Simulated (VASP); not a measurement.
## NiO with PBE + D3(BJ) + U: from relaxation to properties

What structure does NiO take at this level, and what are its properties? The steps: magnetic order: ferromagnetic, magnetic order: antiferromagnetic, q = (0, 0, 1/2), magnetic order: antiferromagnetic, q = (1/2, 1/2, 0), the orders side by side, full relaxation (PBE + D3(BJ) + U), density, ELF and potential (PBE + D3(BJ) + U), band structure (PBE + D3(BJ) + U), density of states (PBE + D3(BJ) + U), vibrations at Γ (PBE + D3(BJ) + U), optical spectrum (PBE + D3(BJ) + U), core levels (PBE + D3(BJ) + U) and a single point (PBE + D3(BJ) + U), changed input. The start is a cell from a database of measured crystal structures.

Calculated with VASP 6.6.1; PBE with D3(BJ), DFT+U (Ni d 5 eV), spin-polarised from a ferromagnetic start (one magnetic atom a cell); plane waves and PAW (Ni, O), in the first sound run; inputs show where later runs differ.

## (1) Starting point

Symmetry: Fm-3m, No. 225, cubic system. The conventional cell has a = 4.172 Å, b = 4.172 Å, c = 4.172 Å, α = 90.00°, β = 90.00°, γ = 90.00°. Nearest to Ni lie 6 O at 2.09 Å. Nearest to O lie 6 Ni at 2.09 Å. Farther neighbours and most contacts between anions are not listed.

Coordinates:

```cif
data_structure
_symmetry_space_group_name_H-M 'P 1'
_symmetry_Int_Tables_number 1
_cell_length_a 2.9499
_cell_length_b 2.9499
_cell_length_c 2.9499
_cell_angle_alpha 60.000
_cell_angle_beta 60.000
_cell_angle_gamma 60.000
_cell_volume 18.15
loop_
_atom_site_label
_atom_site_type_symbol
_atom_site_fract_x
_atom_site_fract_y
_atom_site_fract_z
_atom_site_occupancy
Ni1 Ni 0.00000 0.00000 0.00000 1
O2 O 0.50000 0.50000 0.50000 1
```

## (2) Magnetic order: ferromagnetic

The properties of a magnet depend on its order, so a few collinear patterns are compared first on the cell as listed, beginning with all moments parallel. PBE, the usual starting point, adds the gradient of the density. A dispersion term adds the long-range attraction that semilocal functionals lack. D3 with Becke-Johnson damping keeps a finite attraction at short range. A Hubbard U penalises fractional filling of the localised shell, which semilocal functionals favour.

File INCAR:

```
SYSTEM = NiO
PREC = Accurate
ENCUT = 520
EDIFF = 1E-06
NELM = 100
ISMEAR = 0
SIGMA = 0.05
LREAL = .FALSE.
ALGO = Normal
GGA = PE
IVDW = 12
NBANDS = 16
ISPIN = 2
MAGMOM = 1 0
LDAU = .TRUE.
LDAUTYPE = 2
LDAUL = 2 -1
LDAUU = 5 0
LDAUJ = 0 0
LDAUPRINT = 1
LASPH = .TRUE.
LMAXMIX = 4
LORBIT = 11
LWAVE = .FALSE.
LCHARG = .FALSE.
KPAR = 4
ISIF = 2
```

File POSCAR:

```
NiO
1.0
    0.0000000000      2.0859016414      2.0859016414
    2.0859016414      0.0000000000      2.0859016414
    2.0859016414      2.0859016414      0.0000000000
Ni O
1 1
Direct
    0.0000000000      0.0000000000      0.0000000000
    0.5000000000      0.5000000000      0.5000000000
```

File KPOINTS:

```
Automatic mesh
0
Gamma
9 9 9
0 0 0
```

PAW data sets: Ni and O (PBE family, release 64).

On the command line:

```
$ mpirun -np 4 vasp_std
```

Log:

```text
[banner, memory and clock lines left out]
running    4 mpi-ranks, on    1 nodes
 distrk:  each k-point on    1 cores,    4 groups
 distr:  one band on    1 cores,    1 groups

 POSCAR found type information on POSCAR NiO
 POSCAR found :  2 types and       2 ions
 LDA part: xc-table for (Slater+PW92), standard interpolation
 POSCAR, INCAR and KPOINTS ok, starting setup
 FFT: planning ... GRIDC
 FFT: planning ... GRID_SOFT
 FFT: planning ... GRID
 WAVECAR not read
 entering main loop
       N       E                     dE             d eps       ncg     rms          rms(c)
DAV:   1     0.817404283935E+02    0.81740E+02   -0.75728E+03  2328   0.127E+03
DAV:   2    -0.549186264542E+01   -0.87232E+02   -0.76428E+02  2432   0.252E+02
DAV:   3    -0.990964899247E+01   -0.44178E+01   -0.43282E+01  2672   0.607E+01
DAV:   4    -0.994486328224E+01   -0.35214E-01   -0.35204E-01  2760   0.530E+00
DAV:   5    -0.994545909810E+01   -0.59582E-03   -0.59581E-03  2672   0.685E-01    0.170E+01
DAV:   6    -0.997674709439E+01   -0.31288E-01   -0.14238E+01  2704   0.746E+01    0.186E+01
DAV:   7    -0.100850392531E+02   -0.10829E+00   -0.12216E+00  2480   0.285E+01    0.913E+00
DAV:   8    -0.102523158491E+02   -0.16728E+00   -0.20332E-01  2760   0.435E+00    0.558E+00
DAV:   9    -0.103302002691E+02   -0.77884E-01   -0.44004E-02  2760   0.665E+00    0.433E-01
DAV:  10    -0.103345346973E+02   -0.43344E-02   -0.21418E-02  3144   0.210E+00    0.326E-01
DAV:  11    -0.103345882071E+02   -0.53510E-04   -0.23335E-03  2952   0.974E-01    0.107E-01
DAV:  12    -0.103347893602E+02   -0.20115E-03   -0.14976E-04  2560   0.297E-01    0.444E-02
DAV:  13    -0.103348308959E+02   -0.41536E-04   -0.52032E-05  3296   0.147E-01    0.159E-02
DAV:  14    -0.103348347058E+02   -0.38099E-05   -0.16072E-05  2888   0.444E-02    0.566E-03
DAV:  15    -0.103348348001E+02   -0.94240E-07   -0.80420E-07  1664   0.140E-02
   1 F= -.10867471E+02 E0= -.10867471E+02  d E =-.265933E-22  mag=     2.0000
```

Elapsed: 5.4 s, on 4 MPI ranks of Intel Xeon 6975P-C (Granite Rapids), shared host; peak memory 0.62 GiB.

Lines that name or quote the potential files are left out of all logs, and their timing lines are given in words.

From OUTCAR (step 2):

```text
ion  position               nearest neighbor table
   1  0.000  0.000  0.000-   2 2.09   2 2.09   2 2.09   2 2.09   2 2.09   2 2.09
   2  0.500  0.500  0.500-   1 2.09   1 2.09   1 2.09   1 2.09   1 2.09   1 2.09

  LATTYP: Found a face centered cubic cell.
 ALAT       =     4.1718032828

 Subroutine GETGRP returns: Found 48 space group operations
 (whereof 48 operations were pure point group operations)

The static configuration has the point symmetry O_h .

 Found     35 irreducible k-points:

   k-points           NKPTS =     35   k-points in BZ     NKDIM =     35   number of bands    NBANDS=     16

   dimension x,y,z NGX =    24 NGY =   24 NGZ =   24
   dimension x,y,z NGXF=    48 NGYF=   48 NGZF=   48

   ENCUT  =  520.0 eV  38.22 Ry    6.18 a.u.   5.48  5.48  5.48*2*pi/ulx,y,z

   NELECT =      16.0000    total number of electrons

 k-points in reciprocal lattice and weights: Automatic mesh
   0.00000000  0.00000000  0.00000000       0.001
   0.11111111  0.00000000  0.00000000       0.011
   0.22222222  0.00000000  0.00000000       0.011
   0.33333333  0.00000000  0.00000000       0.011
   0.44444444  0.00000000  0.00000000       0.011
   0.11111111  0.11111111  0.00000000       0.008
   0.22222222  0.11111111  0.00000000       0.033
   0.33333333  0.11111111  0.00000000       0.033
   0.44444444  0.11111111  0.00000000       0.033
[...]
-0.33333333  0.44444444  0.11111111       0.033
  -0.33333333  0.44444444  0.22222222       0.033

atom =   1  type =  1  l = 2

 onsite density matrix

spin component  1

  0.9802  0.0000 -0.0000 -0.0000  0.0000
  0.0000  0.9802  0.0000  0.0000  0.0000
 -0.0000  0.0000  1.0319  0.0000  0.0000
 -0.0000  0.0000  0.0000  0.9802  0.0000
  0.0000  0.0000  0.0000  0.0000  1.0319

spin component  2

  0.9782  0.0000 -0.0000 -0.0000  0.0000
  0.0000  0.9782  0.0000  0.0000  0.0000
 -0.0000  0.0000  0.1549  0.0000  0.0000
 -0.0000  0.0000  0.0000  0.9782  0.0000
  0.0000  0.0000  0.0000  0.0000  0.1549

 occupancies and eigenvectors

  o =  0.1549  v =  0.0000  0.0000  0.0000  0.0000  0.0000  0.0000 -0.0000 -0.0100 -0.0000  1.0000      0.0000  0.0000  0.0000  0.0000  0.0000  0.0000  0.0000  0.0000  0.0000  0.0000
  o =  0.1549  v =  0.0000  0.0000  0.0000  0.0000  0.0000  0.0000 -0.0000  1.0000  0.0000  0.0100      0.0000  0.0000  0.0000  0.0000  0.0000  0.0000  0.0000  0.0000  0.0000  0.0000
  o =  0.9782  v =  0.0000  0.0000  0.0000  0.0000  0.0000  0.0000  0.9932  0.0000  0.1161  0.0000      0.0000  0.0000  0.0000  0.0000  0.0000  0.0000  0.0000  0.0000  0.0000  0.0000
  o =  0.9782  v =  0.0000  0.0000  0.0000  0.0000  0.0000  1.0000  0.0000  0.0000  0.0000  0.0000      0.0000  0.0000  0.0000  0.0000  0.0000  0.0000  0.0000  0.0000  0.0000  0.0000
  o =  0.9782  v =  0.0000  0.0000  0.0000  0.0000  0.0000  0.0000 -0.1161 -0.0000  0.9932 -0.0000      0.0000  0.0000  0.0000  0.0000  0.0000  0.0000  0.0000  0.0000  0.0000  0.0000
  o =  0.9802  v =  0.0000  0.5753 -0.0000 -0.8180  0.0000  0.0000  0.0000  0.0000  0.0000  0.0000      0.0000  0.0000  0.0000  0.0000  0.0000  0.0000  0.0000  0.0000  0.0000  0.0000
  o =  0.9802  v =  0.0000  0.8180  0.0000  0.5753 -0.0000  0.0000  0.0000  0.0000  0.0000  0.0000      0.0000  0.0000  0.0000  0.0000  0.0000  0.0000  0.0000  0.0000  0.0000  0.0000
  o =  0.9802  v =  1.0000  0.0000  0.0000  0.0000  0.0000  0.0000  0.0000  0.0000  0.0000  0.0000      0.0000  0.0000  0.0000  0.0000  0.0000  0.0000  0.0000  0.0000  0.0000  0.0000
  o =  1.0319  v =  0.0000  0.0000 -0.0049  0.0000  1.0000  0.0000  0.0000  0.0000  0.0000  0.0000      0.0000  0.0000  0.0000  0.0000  0.0000  0.0000  0.0000  0.0000  0.0000  0.0000
  o =  1.0319  v =  0.0000  0.0000  1.0000 -0.0000  0.0049  0.0000  0.0000  0.0000  0.0000  0.0000      0.0000  0.0000  0.0000  0.0000  0.0000  0.0000  0.0000  0.0000  0.0000  0.0000

 average (electrostatic) potential at core
       1 -84.3068       2 -67.4995

 E-fermi :   7.3489

 spin component 1
 k-point     1 :       0.0000    0.0000    0.0000
  band No.  band energies     occupation
    ...
      5       2.5014      1.00000
      6       2.5015      1.00000
      7       5.3594      1.00000
      8       5.3594      1.00000
      9       5.3594      1.00000
     10       9.6064      0.00000
     11      25.2521      0.00000
     12      25.2522      0.00000
     13      25.2522      0.00000
     14      25.8778      0.00000
    ...

 k-point     2 :       0.1111    0.0000    0.0000
  band No.  band energies     occupation
    ...
      5       2.5352      1.00000
      6       2.5352      1.00000
      7       4.7414      1.00000
      8       5.6198      1.00000
      9       5.6198      1.00000
     10      10.4719      0.00000
     11      22.6382      0.00000
     12      25.1247      0.00000
     13      25.1247      0.00000
     14      27.8263      0.00000
    ...

 k-point     3 :       0.2222    0.0000    0.0000
  band No.  band energies     occupation
    ...
      5       2.6824      1.00000
      6       2.6825      1.00000
      7       4.1313      1.00000
      8       6.1754      1.00000
      9       6.1754      1.00000
     10      12.0168      0.00000
     11      20.2030      0.00000
     12      24.1296      0.00000
     13      24.1296      0.00000
     14      28.0475      0.00000
    ...

 k-point     4 :       0.3333    0.0000    0.0000
  band No.  band energies     occupation
    ...
      5       2.8859      1.00000
      6       2.8859      1.00000
      7       4.0935      1.00000
      8       6.7053      1.00000
      9       6.7054      1.00000
     10      13.1967      0.00000
     11      18.6229      0.00000
     12      22.8082      0.00000
     13      22.8082      0.00000
     14      27.9746      0.00000
    ...

 k-point     5 :       0.4444    0.0000    0.0000
  band No.  band energies     occupation
    ...
      5       3.0278      1.00000
      6       3.0279      1.00000
      7       4.2046      1.00000
      8       7.0176      1.00000
      9       7.0177      1.00000
     10      13.5906      0.00000
     11      18.0848      0.00000
     12      22.0163      0.00000
     13      22.0163      0.00000
     14      28.0863      0.00000
    ...

 k-point     6 :       0.1111    0.1111    0.0000
  band No.  band energies     occupation
    ...
      5       2.4696      1.00000
      6       2.4696      1.00000
      7       5.0791      1.00000
      8       5.3715      1.00000
      9       5.3715      1.00000
     10      10.7817      0.00000
     11      22.6729      0.00000
     12      24.7328      0.00000
     13      24.7328      0.00000
     14      25.9700      0.00000
    ...

 Edisp (eV)   -0.53264

  Total       0.16940     0.16940     0.16940    -0.00000     0.00000    -0.00000
  in kB      14.95221    14.95221    14.95221    -0.00000     0.00000    -0.00000
  external pressure =       14.95 kB  Pullay stress =        0.00 kB

  energy-cutoff  :      520.00
  volume of cell :       18.15
      direct lattice vectors                 reciprocal lattice vectors
     0.000000000  2.085901641  2.085901641    -0.239704495  0.239704495  0.239704495
     2.085901641  0.000000000  2.085901641     0.239704495 -0.239704495  0.239704495
     2.085901641  2.085901641  0.000000000     0.239704495  0.239704495 -0.239704495

 POSITION                                       TOTAL-FORCE (eV/Angst)
 -----------------------------------------------------------------------------------
      0.00000      0.00000      0.00000         0.000000     -0.000000     -0.000000
      2.08590      2.08590      2.08590        -0.000000      0.000000      0.000000
 -----------------------------------------------------------------------------------
    total drift:                                0.000000     -0.000000     -0.000000

  FREE ENERGIE OF THE ION-ELECTRON SYSTEM (eV)
  ---------------------------------------------------
  free  energy   TOTEN  =       -10.8674705673 eV

  energy  without entropy=      -10.8674705673  energy(sigma->0) =      -10.86747057

 total charge
# of ion       s       p       d       tot
------------------------------------------
    1        0.344   0.426   8.222   8.992
    2        1.548   3.480   0.000   5.029
--------------------------------------------------
tot          1.892   3.906   8.222  14.021

 magnetization (x)
# of ion       s       p       d       tot
------------------------------------------
    1        0.011   0.014   1.758   1.783
    2        0.020   0.181   0.000   0.202
--------------------------------------------------
tot          0.032   0.195   1.758   1.985

[... 6 further parts left out ...]
```

The gap is read on the k-mesh alone, so it is an upper bound where the band edges lie off the mesh. Direct gaps are counted within one spin. The valence top and the conduction bottom belong to opposite spins.

Numbers from this step:

```
SCF cycles                                        : 15
electrons                                         : 16
bands                                             : 16
irreducible k-points                              : 35
symmetry operations                               : 48
free energy (TOTEN)                               : -10.87 eV
Fermi energy                                      : 7.349 eV
pressure                                          : 1.495 GPa
moment of the cell, from the last line of the log : 2 μB
metallic                                          : no
valence top at k                                  : 0.4444, 0, 0
conduction bottom at k                            : 0, 0, 0
least direct gap on the k-mesh, within one spin   : 3.160 eV
gap on the k-mesh                                 : 1.917 eV
```

Spin moment in the PAW sphere by atom:

```tsv
atom	spin moment in the PAW sphere (μB)
Ni1	1.78
O2	0.20
```

The run ends ferromagnetic with a largest moment of 1.78 μB, and the mesh shows a gap of 1.92 eV.

[end of part 1 of 10]

[Lines on the potential files, build, host, timing and source positions are cut from VASP's logs without a mark.]

[Logs are printed without paths, hosts, clocks, repeated set-up lines and the standing remarks that a program may print on its own settings, such as how far it seeks lower states.]

[Hosts, paths, dates, database ids (printed as entryN), source tags and the programs' standing remarks are cut or masked in the printed files.]

[A measured line is paired with the nearest computed mode of its activity, which favours agreement.]

[In band tables of VASP the shares of atoms and orbitals are scaled to a sum of 1 inside the atoms' spheres.]
